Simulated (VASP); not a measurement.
# K2In2Te3 (a cell with a defect) in VASP: single point with PBEsol

Aim: the single point of K2In2Te3 (a cell with a defect) with PBEsol.

Program: VASP 6.6.1. These are calculated values, not measurements. Logs are shortened: lines on timing, memory, paths and dates and some standing lists are left out, and cuts for length are marked.

**1. Starting point**

The cell holds a defect, 7 atoms: a = 7.086 Å, b = 7.115 Å, c = 7.180 Å, α = 109.51°, β = 105.75°, γ = 115.60°.

The cell was built by a generator and needn't be a form met in nature.

**2. Single point, PBEsol**

File INCAR:

```
SYSTEM = K2In2Te3
  ALGO = Fast
  EDIFF = 1E-7
  ENCUT = 520
  GGA = PS
  ISIF = 2
  ISMEAR = -1
  LASPH = .True.
  LCHARG = .True.
  LELF = .True.
  LREAL = .False.
  LVHAR = .True.
  LWAVE = .False.
  NBANDS = 40
  NELM = 80
  PREC = Accurate
  SIGMA = 0.1
```

File KPOINTS:

```
Automatic mesh
0
Gamma
  3 4 3
  0 0.5 0.5
```

File POSCAR:

```
K2In2Te3
1.0
   -4.2178540000      4.2674390000      3.7702580000
    4.0976350000     -4.4089590000      3.7948160000
    4.1510280000      4.3421340000     -3.9334170000
In Te K
2 3 2
Direct
    0.7555010000      0.2356010000      0.5065720000
    0.2666620000      0.7611110000      0.5109520000
    0.7115920000      0.1503760000      0.8647940000
    0.1952810000      0.3315090000      0.5255190000
    0.8119710000      0.6848810000      0.4824480000
    0.2812420000      0.2494290000      0.0213090000
    0.7267270000      0.7436670000      0.0030920000
```

Potentials or basis: VASP PAW PBE potentials, release 64 (In_d, Te, K_sv).

Started as:

```bash
$ cat potpaw_PBE.64/In_d/POTCAR potpaw_PBE.64/Te/POTCAR potpaw_PBE.64/K_sv/POTCAR > POTCAR
$ mpirun -np 1 vasp_std > vasp.out
```

OUTCAR:

```text
SYSTEM = K2In2Te3
   EDIFF = 1E-7
   ENCUT = 520
   GGA = PS
   ISIF = 2
   ISMEAR = -1
   LASPH = .True.
   LREAL = .False.
   NELM = 80
   PREC = Accurate

 ion  position               nearest neighbor table
   1  0.756  0.236  0.507-   4 2.84   3 2.90   5 3.12   2 3.66   2 3.91
   2  0.267  0.761  0.511-   3 2.73   4 2.92   5 2.96   1 3.66   1 3.91
   3  0.712  0.150  0.865-   2 2.73   1 2.90   7 3.39   6 3.55
   4  0.195  0.332  0.526-   1 2.84   2 2.92   7 3.36   7 3.65   6 3.73   6 3.73
   5  0.812  0.685  0.482-   2 2.96   1 3.12   6 3.32   7 3.53   6 3.64
   6  0.281  0.249  0.021-   5 3.32   3 3.55   5 3.64   7 3.65   4 3.73   4 3.73
   7  0.727  0.744  0.003-   4 3.36   3 3.39   5 3.53   6 3.65   4 3.65

  LATTYP: Found a triclinic cell.
 ALAT       =     7.1803154824
 B/A-ratio  =     2.5590931406
 C/A-ratio  =     1.1993035934
 COS(alpha) =     0.0014965800
 COS(beta)  =     0.6104936595
 COS(gamma) =     0.7568726362

  Lattice vectors:

 A1 = (  -4.1510280000,  -4.3421340000,   3.9334170000)
 A2 = ( -16.6175450000,  -0.0078700000,   7.8422760000)
 A3 = (   0.0668260000,  -8.6095730000,   0.1631590000)

Analysis of symmetry for initial positions (statically):
=====================================================================
 Subroutine PRICEL returns:
 Original cell was already a primitive cell.

 Routine SETGRP: Setting up the symmetry group for a
 triclinic supercell.

 Subroutine GETGRP returns: Found  1 space group operations
 (whereof  1 operations were pure point group operations)
 out of a pool of  2 trial point group operations.

The static configuration has the point symmetry C_1 .

Analysis of symmetry for dynamics (positions and initial velocities):
=====================================================================
 Subroutine PRICEL returns:
 Original cell was already a primitive cell.

 Routine SETGRP: Setting up the symmetry group for a
 triclinic supercell.

 Subroutine GETGRP returns: Found  1 space group operations
 (whereof  1 operations were pure point group operations)
 out of a pool of  2 trial point group operations.

The dynamic configuration has the point symmetry C_1 .

 Subroutine INISYM returns: Found  1 space group operations
 (whereof  1 operations are pure point group operations),
 and found     1 'primitive' translations

----------------------------------------------------------------------------------------

                                     Primitive cell

  volume of cell :     268.4410

  direct lattice vectors                    reciprocal lattice vectors
    -4.217854000  4.267439000  3.770258000     0.003221097  0.118722889  0.134458553
     4.097635000 -4.408959000  3.794816000     0.123515330  0.003502192  0.134214751
     4.151028000  4.342134000 -3.933417000     0.122250531  0.117177023  0.004134755

  length of vectors
     7.086337091  7.115487371  7.180315482     0.179400675  0.182433279  0.169389325

  position of ions in fractional coordinates (direct lattice)
     0.755501000  0.235601000  0.506572000
     0.266662000  0.761111000  0.510952000
     0.711592000  0.150376000  0.864794000
     0.195281000  0.331509000  0.525519000
     0.811971000  0.684881000  0.482448000
     0.281242000  0.249429000  0.021309000
     0.726727000  0.743667000  0.003092000

  ion indices of the primitive-cell ions
   primitive index   ion index
                 1           1
                 2           2
                 3           3
                 4           4
                 5           5
                 6           6
                 7           7

----------------------------------------------------------------------------------------

 KPOINTS: Automatic mesh

Automatic generation of k-mesh.
 Grid dimensions read from file:
 generate k-points for:    3    4    3

 Generating k-lattice:

  Cartesian coordinates                     Fractional coordinates (reciprocal lattice)
     0.001073699  0.039574296  0.044819518     0.333333333  0.000000000  0.000000000
     0.030878833  0.000875548  0.033553688     0.000000000  0.250000000  0.000000000
     0.040750177  0.039059008  0.001378252    -0.000000000  0.000000000  0.333333333

  Length of vectors
     0.059800225  0.045608320  0.056463108

  Shift w.r.t. Gamma in fractional coordinates (k-lattice)
     0.000000000  0.500000000  0.500000000

 Subroutine IBZKPT returns following result:
 ===========================================

 Found     18 irreducible k-points:

 Following reciprocal coordinates:
            Coordinates               Weight
 -0.000000  0.125000  0.166667      2.000000
  0.333333  0.125000  0.166667      2.000000
 -0.333333  0.125000  0.166667      2.000000
  0.000000  0.375000  0.166667      2.000000
  0.333333  0.375000  0.166667      2.000000
 -0.333333  0.375000  0.166667      2.000000
[... 10 lines left out ...]
  0.333333  0.375000  0.500000      2.000000
 -0.333333  0.375000  0.500000      2.000000
   k-points           NKPTS =     18   k-points in BZ     NKDIM =     18   number of bands    NBANDS=     40
   number of dos      NEDOS =    301   number of ions     NIONS =      7
   total plane-waves  NPLWV = 157464
   dimension x,y,z NGX =    54 NGY =   54 NGZ =   54
   dimension x,y,z NGXF=   108 NGYF=  108 NGZF=  108
   ions per type =               2   3   2
   NGX,Y,Z   is equivalent  to a cutoff of  12.67, 12.62, 12.50 a.u.
   NGXF,Y,Z  is equivalent  to a cutoff of  25.34, 25.23, 25.01 a.u.
 SYSTEM =  K2In2Te3
   PREC   = accura    normal or accurate (medium, high low for compatibility)
   ISTART =      0    job   : 0-new  1-cont  2-samecut
   ICHARG =      2    charge: 1-file 2-atom 10-const
   ISPIN  =      1    spin polarized calculation?
   LNONCOLLINEAR =      F non collinear calculations
   LSORBIT =      F    spin-orbit coupling
   LASPH  =      T    aspherical Exc in radial PAW
   ENCUT  =  520.0 eV  38.22 Ry    6.18 a.u.  13.18 13.23 13.35*2*pi/ulx,y,z
   NELM   =     80;   NELMIN=  2; NELMDL= -5     # of ELM steps
   EDIFF  = 0.1E-06   stopping-criterion for ELM
   LREAL  =      F    real-space projection
   EDIFFG = 0.1E-05   stopping-criterion for IOM
   NSW    =      0    number of steps for IOM
   IBRION =     -1    ionic relax: 0-MD 1-quasi-New 2-CG
   NFREE  =      0    steps in history (QN), initial steepest desc. (CG)
   ISIF   =      2    stress and relaxation
   ISYM   =      2    0-nonsym 1-usesym 2-fastsym
   POTIM  = 0.5000    time-step for ionic-motion
   TEBEG  =    0.0;   TEEND  =   0.0 temperature during run
   PSTRESS=    0.0 pullay stress
   NELECT =      62.0000    total number of electrons
   NUPDOWN=      -1.0000    fix difference up-down
   EMIN   =  10.00;   EMAX   =-10.00  energy-range for DOS
   EFERMI =   0.00;   METHOD = LEGACY
   ISMEAR =    -1;   SIGMA  =   0.10  broadening in eV -4-tet -1-fermi 0-gaus
   EFERMI_NEDOS =   21; number of points for ismear=-14 and -15
   IALGO  =     68    algorithm
   IMIX   =      4    mixing-type and parameters
     AMIX     =   0.40;   BMIX     =  1.00
     AMIX_MAG =   1.60;   BMIX_MAG =  1.00
  volume/ion in A,a.u.               =      38.35       258.79
  Fermi-wavevector in a.u.,A,eV,Ry     =   1.004436  1.898110 13.726815  1.008892
  Thomas-Fermi vector in A             =   2.137052
   LORBIT       =      0    0 simple, 1 ext, 2 COOP (PROOUT), +10 PAW based schemes
   GGA     = PS    functional components
   LHFCALC =     F    Hartree Fock is set to
   AEXX    =    0.0000 exact exchange contribution
   IVDW    =     0    specifies the selected vdW correction
   LEPSILON=     F    determine dielectric tensor
   LRPA    =     F    only Hartree local field effects (RPA)
 non-spin polarized calculation
 RMM-DIIS sequential band-by-band and
  energy-cutoff  :      520.00
  volume of cell :      268.44
 maximum number of plane-waves:      7252
 NGX is ok and might be reduce to    54
   NGX = 27   NGY = 27   NGZ = 27

 number of electron      61.9999999 magnetization

 Free energy of the ion-electron system (eV)
  ---------------------------------------------------
  ext. energy  EPLUGINS =         0.00000000
  ---------------------------------------------------
  free energy    TOTEN  =       -21.72866287 eV

  energy without entropy =      -21.58977641  energy(sigma->0) =      -21.65921964

 E-fermi :   3.1365     XC(G=0):  -8.1436

 val. band max:        3.1266983375   @ k =   0.3333  -0.3750   0.1667
 cond. band min:       3.1641968385   @ k =  -0.3333   0.3750   0.5000
 fundamental gap:      0.0374985010
 Fermi energy:         3.1365440786

 k-point     1 :      -0.0000    0.1250    0.1667
  band No.  band energies     occupation
      1     -27.4952      2.00000
      2     -27.4583      2.00000
      3     -11.5771      2.00000
      4     -11.5332      2.00000
      5     -11.5078      2.00000
      6     -11.4779      2.00000
[... 32 lines left out ...]
     39       7.4621      0.00000
     40       7.7120      0.00000

 k-point     2 :       0.3333    0.1250    0.1667
  band No.  band energies     occupation
      1     -27.4925      2.00000
      2     -27.4610      2.00000
      3     -11.5727      2.00000
      4     -11.5257      2.00000
      5     -11.5011      2.00000
      6     -11.4728      2.00000
[... 32 lines left out ...]
     39       7.2680      0.00000
     40       7.6212      0.00000

 k-point     3 :      -0.3333    0.1250    0.1667
  band No.  band energies     occupation
      1     -27.4946      2.00000
      2     -27.4590      2.00000
      3     -11.5797      2.00000
      4     -11.5297      2.00000
      5     -11.5040      2.00000
      6     -11.4763      2.00000
[... 32 lines left out ...]
     39       7.3380      0.00000
     40       7.6540      0.00000

 k-point     4 :       0.0000    0.3750    0.1667
  band No.  band energies     occupation
      1     -27.4930      2.00000
      2     -27.4606      2.00000
      3     -11.5723      2.00000
      4     -11.5263      2.00000
      5     -11.5039      2.00000
      6     -11.4741      2.00000
[... 32 lines left out ...]
     39       7.3488      0.00000
     40       7.8014      0.00000
[... 514 lines left out ...]
     39       7.4590      0.00000
     40       7.7816      0.00000

 k-point    17 :       0.3333    0.3750    0.5000
  band No.  band energies     occupation
      1     -27.4937      2.00000
      2     -27.4599      2.00000
      3     -11.5767      2.00000
      4     -11.5268      2.00000
      5     -11.5027      2.00000
      6     -11.4733      2.00000
[... 32 lines left out ...]
     39       7.2461      0.00000
     40       7.4656      0.00000

 k-point    18 :      -0.3333    0.3750    0.5000
  band No.  band energies     occupation
      1     -27.4956      2.00000
      2     -27.4579      2.00000
      3     -11.5773      2.00000
      4     -11.5329      2.00000
      5     -11.5070      2.00000
      6     -11.4774      2.00000
[... 32 lines left out ...]
     39       7.4139      0.00000
     40       7.5806      0.00000

------------------------ aborting loop because EDIFF is reached ----------------------------------------

  FORCE on cell =-STRESS in cart. coord.  units (eV):
  Direction    XX          YY          ZZ          XY          YZ          ZX
  --------------------------------------------------------------------------------------
  -------------------------------------------------------------------------------------
  Total        0.4901945     -0.3832590     -1.3748411      1.1555090      1.2501957      0.7116060
  in kB        2.9257024     -2.2874631     -8.2056728      6.8965999      7.4617324      4.2471861
  external PRESSURE =      -2.5224778 kB  Pullay stress =       0.0000000 kB

 VOLUME and BASIS-vectors are now :
 -----------------------------------------------------------------------------
  energy-cutoff  :      520.00
  volume of cell :      268.44
      direct lattice vectors                 reciprocal lattice vectors
    -4.217854000  4.267439000  3.770258000     0.003221097  0.118722889  0.134458553
     4.097635000 -4.408959000  3.794816000     0.123515330  0.003502192  0.134214751
     4.151028000  4.342134000 -3.933417000     0.122250531  0.117177023  0.004134755

 POSITION                                       TOTAL-FORCE (eV/Angst)
 -----------------------------------------------------------------------------------
     -0.11839      4.38490      1.74994        -0.171555     -0.720221     -0.076363
      4.11499      0.00088      1.88387        -0.461804     -0.663351     -0.603614
      1.20458      6.12873     -0.14806         1.020607      0.323864      0.443292
      2.71618      1.65361     -0.07281        -0.260137      0.155057      0.125026
      1.38427      2.54028      3.76267         0.102269      0.760971      0.165452
     -0.07571      0.19299      1.92307        -0.150904     -0.097882     -0.205887
     -0.00512     -0.16411      5.54987        -0.078475      0.241562      0.152094
 -----------------------------------------------------------------------------------
    total drift:                               -0.000112     -0.002132     -0.000203

  FREE ENERGIE OF THE ION-ELECTRON SYSTEM (eV)
  ---------------------------------------------------
  free  energy   TOTEN  =       -21.7286628660 eV

  energy  without entropy=      -21.5897764081  energy(sigma->0) =      -21.65921964
```

It took 9.8 min on 1 thread of Intel Xeon Platinum 8488C (Sapphire Rapids), shared host; peak memory 0.5 GiB.

Results:

| Item | Value |
| --- | --- |
| Free energy | -21.7287 eV |
| Pressure | -0.3 GPa |
| Largest force | 1.159 eV/Å |
| Band gap on the k mesh | none (metal or under the smearing width) |

Forces in eV/Å, atoms in the order of the input:
```
In  -0.172 -0.720 -0.076
In  -0.462 -0.663 -0.604
Te   1.021  0.324  0.443
Te  -0.260  0.155  0.125
Te   0.102  0.761  0.165
K   -0.151 -0.098 -0.206
K   -0.078  0.242  0.152
```

Levels at points of the mesh, in eV from the Fermi level:
| k point | band 27 | band 28 | band 29 | band 30 | band 31 | band 32 | band 33 | band 34 | band 35 | band 36 |
| --- | --- | --- | --- | --- | --- | --- | --- | --- | --- | --- |
| (0.00, 0.12, 0.17) | -2.50 | -1.92 | -1.77 | -1.10 | -0.17 | 0.40 | 1.98 | 2.69 | 2.97 | 3.35 |

Caveat: the k mesh is coarse (spacing up to 0.38 Å⁻¹), so the values aren't converged; the PAW data sets were made with another functional, which shifts forces and pressure a little. Spin-orbit coupling is left out, which matters for the levels of Te.
